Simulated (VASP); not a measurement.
# TePd3 (Im-3m) in VASP: further runs

The runs below take TePd3 through single point, with PBE.

Program: VASP 6.6.1. These are calculated values, not measurements. Logs are shortened: lines on timing, memory, paths and dates and some standing lists are left out, and cuts for length are marked.

## 1. The cell of the first run

Symmetry: Im-3m, No. 229, cubic system. Conventional cell: a = 5.351 Å, b = 5.351 Å, c = 5.351 Å, α = 90.00°, β = 90.00°, γ = 90.00°. Te (site symmetry m-3m) has 6 Pd at 2.68 Å within 3.5 Å. Within 3.5 Å of Pd (site symmetry 4/mmm) lie 2 Te at 2.68 Å and 4 Pd at 2.68 Å.

The cell was generated, and may not be a known phase.

## 2. Single point, PBE

INCAR reads:

```
  ALGO = Normal
  EDIFF = 1E-6
  ENCUT = 500
  GGA = PE
  GGA_COMPAT = F
  ISIF = 2
  ISMEAR = 0
  LASPH = T
  LCHARG = T
  LELF = T
  LREAL = F
  LVHAR = T
  LWAVE = F
  NBANDS = 26
  NELM = 120
  PREC = Accurate
  SIGMA = 0.1
```

KPOINTS reads:

```
k-points
0
Gamma
  4 4 4
```

POSCAR reads:

```
TePd3
1.0
   -2.6752777800      2.6752777800      2.6752777800
    2.6752777800     -2.6752777800      2.6752777800
    2.6752777800      2.6752777800     -2.6752777800
Te Pd
1 3
Direct
    0.0000000000      0.0000000000      0.0000000000
    0.0000000000      0.5000000000      0.5000000000
    0.5000000000      0.0000000000      0.5000000000
    0.5000000000      0.5000000000      0.0000000000
```

Potentials or basis: VASP PAW PBE potentials, release 64 (Te, Pd).

Started as:

```console
$ cat potpaw_PBE.64/Te/POTCAR potpaw_PBE.64/Pd/POTCAR > POTCAR
$ mpirun -np 1 vasp_std > vasp.out
```

OUTCAR:

```text
EDIFF = 1E-6
   ENCUT = 500
   GGA = PE
   ISIF = 2
   ISMEAR = 0
   LASPH = T
   LREAL = F
   NELM = 120
   PREC = Accurate

 ion  position               nearest neighbor table
   1  0.000  0.000  0.000-   2 2.68   3 2.68   4 2.68   2 2.68   3 2.68   4 2.68
   2  0.000  0.500  0.500-   1 2.68   3 2.68   4 2.68   1 2.68   4 2.68   3 2.68
   3  0.500  0.000  0.500-   1 2.68   2 2.68   4 2.68   4 2.68   1 2.68   2 2.68
   4  0.500  0.500  0.000-   1 2.68   2 2.68   3 2.68   3 2.68   2 2.68   1 2.68

  LATTYP: Found a body centered cubic cell.
 ALAT       =     5.3505555600

  Lattice vectors:

 A1 = (  -2.6752777800,   2.6752777800,   2.6752777800)
 A2 = (   2.6752777800,  -2.6752777800,   2.6752777800)
 A3 = (   2.6752777800,   2.6752777800,  -2.6752777800)

Analysis of symmetry for initial positions (statically):
=====================================================================
 Subroutine PRICEL returns:
 Original cell was already a primitive cell.

 Routine SETGRP: Setting up the symmetry group for a
 body centered cubic supercell.

 Subroutine GETGRP returns: Found 48 space group operations
 (whereof 48 operations were pure point group operations)
 out of a pool of 48 trial point group operations.

The static configuration has the point symmetry O_h .

Analysis of symmetry for dynamics (positions and initial velocities):
=====================================================================
 Subroutine PRICEL returns:
 Original cell was already a primitive cell.

 Routine SETGRP: Setting up the symmetry group for a
 body centered cubic supercell.

 Subroutine GETGRP returns: Found 48 space group operations
 (whereof 48 operations were pure point group operations)
 out of a pool of 48 trial point group operations.

The dynamic configuration has the point symmetry O_h .

 Subroutine INISYM returns: Found 48 space group operations
 (whereof 48 operations are pure point group operations),
 and found     1 'primitive' translations

----------------------------------------------------------------------------------------

                                     Primitive cell

  volume of cell :      76.5890

  direct lattice vectors                    reciprocal lattice vectors
    -2.675277780  2.675277780  2.675277780     0.000000000  0.186896480  0.186896480
     2.675277780 -2.675277780  2.675277780     0.186896480  0.000000000  0.186896480
[... 72 lines left out ...]
   EDIFF  = 0.1E-05   stopping-criterion for ELM
   LREAL  =      F    real-space projection
   EDIFFG = 0.1E-04   stopping-criterion for IOM
   NSW    =      0    number of steps for IOM
   IBRION =     -1    ionic relax: 0-MD 1-quasi-New 2-CG
   NFREE  =      0    steps in history (QN), initial steepest desc. (CG)
   ISIF   =      2    stress and relaxation
   ISYM   =      2    0-nonsym 1-usesym 2-fastsym
   POTIM  = 0.5000    time-step for ionic-motion
   TEBEG  =    0.0;   TEEND  =   0.0 temperature during run
   PSTRESS=    0.0 pullay stress
   NELECT =      36.0000    total number of electrons
   NUPDOWN=      -1.0000    fix difference up-down
   EMIN   =  10.00;   EMAX   =-10.00  energy-range for DOS
   EFERMI =   0.00;   METHOD = LEGACY
   ISMEAR =     0;   SIGMA  =   0.10  broadening in eV -4-tet -1-fermi 0-gaus
   EFERMI_NEDOS =   21; number of points for ismear=-14 and -15
   IALGO  =     38    algorithm
   IMIX   =      4    mixing-type and parameters
     AMIX     =   0.40;   BMIX     =  1.00
     AMIX_MAG =   1.60;   BMIX_MAG =  1.00
  volume/ion in A,a.u.               =      19.15       129.21
  Fermi-wavevector in a.u.,A,eV,Ry     =   1.272878  2.405391 22.044410  1.620218
  Thomas-Fermi vector in A             =   2.405732
   LORBIT       =      0    0 simple, 1 ext, 2 COOP (PROOUT), +10 PAW based schemes
   GGA     = PE    functional components
   LHFCALC =     F    Hartree Fock is set to
   AEXX    =    0.0000 exact exchange contribution
   IVDW    =     0    specifies the selected vdW correction
   LEPSILON=     F    determine dielectric tensor
   LRPA    =     F    only Hartree local field effects (RPA)
 non-spin polarized calculation
 Gauss-broadening in eV      SIGMA  =   0.10
  energy-cutoff  :      500.00
  volume of cell :       76.59
 maximum number of plane-waves:      1961
 NGX is ok and might be reduce to    36
   NGX = 17   NGY = 17   NGZ = 17

 number of electron      36.0000014 magnetization

 Free energy of the ion-electron system (eV)
  ---------------------------------------------------
  ext. energy  EPLUGINS =         0.00000000
  ---------------------------------------------------
  free energy    TOTEN  =       -19.30268253 eV

  energy without entropy =      -19.27762380  energy(sigma->0) =      -19.29015317

 E-fermi :   8.1290     XC(G=0): -11.5884

 val. band max:        8.1277492620   @ k =   0.5000   0.5000   0.5000
 cond. band min:       8.3932640335   @ k =   0.5000   0.0000   0.0000
 fundamental gap:      0.2655147715
 Fermi energy:         8.1289992859

 k-point     1 :       0.0000    0.0000    0.0000
  band No.  band energies     occupation
      1      -4.1720      2.00000
      2       4.0918      2.00000
      3       4.1868      2.00000
      4       4.1868      2.00000
      5       4.1868      2.00000
      6       4.3619      2.00000
[... 221 lines left out ...]
     25      17.8814      0.00000
     26      19.9663      0.00000

------------------------ aborting loop because EDIFF is reached ----------------------------------------

  FORCE on cell =-STRESS in cart. coord.  units (eV):
  Direction    XX          YY          ZZ          XY          YZ          ZX
  --------------------------------------------------------------------------------------
  -------------------------------------------------------------------------------------
  Total       -0.0817901     -0.0817901     -0.0817901      0.0000000     -0.0000000      0.0000000
  in kB       -1.7109801     -1.7109801     -1.7109801      0.0000000     -0.0000000      0.0000000
  external PRESSURE =      -1.7109801 kB  Pullay stress =       0.0000000 kB

 VOLUME and BASIS-vectors are now :
 -----------------------------------------------------------------------------
  energy-cutoff  :      500.00
  volume of cell :       76.59
      direct lattice vectors                 reciprocal lattice vectors
    -2.675277780  2.675277780  2.675277780     0.000000000  0.186896480  0.186896480
     2.675277780 -2.675277780  2.675277780     0.186896480  0.000000000  0.186896480
     2.675277780  2.675277780 -2.675277780     0.186896480  0.186896480  0.000000000

 POSITION                                       TOTAL-FORCE (eV/Angst)
 -----------------------------------------------------------------------------------
      0.00000      0.00000      0.00000        -0.000000      0.000000     -0.000000
      2.67528      0.00000      0.00000         0.000000     -0.000000      0.000000
      0.00000      2.67528      0.00000         0.000000     -0.000000      0.000000
      0.00000      0.00000      2.67528        -0.000000      0.000000      0.000000
 -----------------------------------------------------------------------------------
    total drift:                                0.000000      0.000000     -0.000000

  FREE ENERGIE OF THE ION-ELECTRON SYSTEM (eV)
  ---------------------------------------------------
  free  energy   TOTEN  =       -19.3026825324 eV

  energy  without entropy=      -19.2776238029  energy(sigma->0) =      -19.29015317
```

OSZICAR:

```text
N       E                     dE             d eps       ncg     rms          rms(c)
DAV:   1     0.204831037600E+03    0.20483E+03   -0.16898E+04   416   0.124E+03
DAV:   2    -0.130638285204E+02   -0.21789E+03   -0.20607E+03   454   0.275E+02
DAV:   3    -0.196026355676E+02   -0.65388E+01   -0.64389E+01   474   0.486E+01
DAV:   4    -0.196596854856E+02   -0.57050E-01   -0.57021E-01   438   0.476E+00
DAV:   5    -0.196606845549E+02   -0.99907E-03   -0.99905E-03   484   0.668E-01    0.965E+00
DAV:   6    -0.193481816465E+02    0.31250E+00   -0.56096E-01   430   0.566E+00    0.533E+00
DAV:   7    -0.193060995593E+02    0.42082E-01   -0.98198E-02   424   0.176E+00    0.254E+00
DAV:   8    -0.193038512166E+02    0.22483E-02   -0.29203E-02   448   0.126E+00    0.108E+00
DAV:   9    -0.193026608116E+02    0.11904E-02   -0.36818E-03   426   0.381E-01    0.201E-01
DAV:  10    -0.193026806053E+02   -0.19794E-04   -0.18510E-04   446   0.899E-02    0.525E-02
DAV:  11    -0.193026835452E+02   -0.29399E-05   -0.56793E-06   440   0.179E-02    0.951E-03
DAV:  12    -0.193026822992E+02    0.12461E-05   -0.35461E-07   248   0.364E-03    0.654E-03
DAV:  13    -0.193026825324E+02   -0.23325E-06   -0.68440E-08   224   0.171E-03
   1 F= -.19302683E+02 E0= -.19290153E+02  d E =-.250587E-01
```

stdout:

```text
POSCAR found type information on POSCAR TePd
 POSCAR found :  2 types and       4 ions
 scaLAPACK will be used
 LDA part: xc-table for (Slater+PW92), standard interpolation
 POSCAR, INCAR and KPOINTS ok, starting setup
 FFT: planning ... GRIDC
 FFT: planning ... GRID_SOFT
 FFT: planning ... GRID
 WAVECAR not read
 entering main loop
```

Run time: 14 s. Hardware: 1 thread of Intel Xeon 8481C, shared host; peak memory 0.21 GiB.

Results:

```
Free energy            : -19.3027 eV
Pressure               : -0.2 GPa
Band gap on the k mesh : zero (bands 18 and 19 overlap by 0.67 eV)
```

Levels at points of the mesh, in eV from the Fermi level:
```tsv
k point	band 15	band 16	band 17	band 18	band 19	band 20	band 21	band 22
(0.00, 0.00, 0.00)	-1.36	-0.47	-0.47	-0.47	1.03	1.43	4.81	4.81
(0.50, 0.00, 0.00)	-1.08	-0.93	-0.69	-0.31	0.26	2.28	3.70	6.77
(0.50, 0.50, 0.50)	-1.62	-0.50	-0.50	-0.50	0.00	2.93	2.93	5.90
```

Caveat: the k points lie up to 0.42 Å⁻¹ apart, too coarse for converged energies and pressures of a metal; spin-orbit coupling is left out, which moves the levels of the heavy elements.

## 3. Single point, PBE

This run uses another cell than the first one, of 19.08 Å³/atom.

INCAR reads:

```
SYSTEM = TePd3
PREC = Accurate
ENCUT = 500
EDIFF = 1E-6
ISMEAR = 0
SIGMA = 0.1
LREAL = .False.
LASPH = .True.
NELM = 120
ALGO = Normal
ISIF = 2
LWAVE = .False.
LCHARG = .True.
GGA = PE
LELF = .True.
LVHAR = .True.
NBANDS = 26
GGA_COMPAT = .False.
```

KPOINTS reads:

```
Automatic mesh
0
Gamma
  12 12 12
  0 0 0
```

POSCAR reads:

```
TePd3
1.0
   -2.6720265340      2.6720265340      2.6720265340
    2.6720265340     -2.6720265340      2.6720265340
    2.6720265340      2.6720265340     -2.6720265340
Te Pd
1 3
Direct
    0.0000000000      0.0000000000      0.0000000000
    0.0000000000      0.5000000000      0.5000000000
    0.5000000000      0.0000000000      0.5000000000
    0.5000000000      0.5000000000      0.0000000000
```

Potentials or basis: VASP PAW PBE potentials, release 64 (Te, Pd).

Started as:

```console
$ cat potpaw_PBE.64/Te/POTCAR potpaw_PBE.64/Pd/POTCAR > POTCAR
$ mpirun -np 1 vasp_std > vasp.out
```

It took 2.1 min on 1 thread of Intel Xeon 8481C, shared host; peak memory 0.28 GiB.

Results (log left out):

```yaml
Free_energy: -19.3184 eV
Pressure: -0.2 GPa
Band_gap_on_the_k_mesh: zero (bands 18 and 19 overlap by 0.97 eV)
```

Levels at points of the mesh, in eV from the Fermi level:
| k point | band 15 | band 16 | band 17 | band 18 | band 19 | band 20 | band 21 | band 22 |
| --- | --- | --- | --- | --- | --- | --- | --- | --- |
| (0.00, 0.00, 0.00) | -1.49 | -0.60 | -0.60 | -0.60 | 0.92 | 1.34 | 4.70 | 4.70 |
| (0.50, 0.00, 0.00) | -1.21 | -1.06 | -0.82 | -0.43 | 0.15 | 2.17 | 3.59 | 6.69 |
| (0.50, 0.50, 0.50) | -1.75 | -0.63 | -0.63 | -0.63 | -0.12 | 2.83 | 2.83 | 5.81 |

Caveat: spin-orbit coupling is left out, which moves the levels of the heavy elements.

The gap in the log of VASP goes by the Fermi energy; the results here count the filled bands.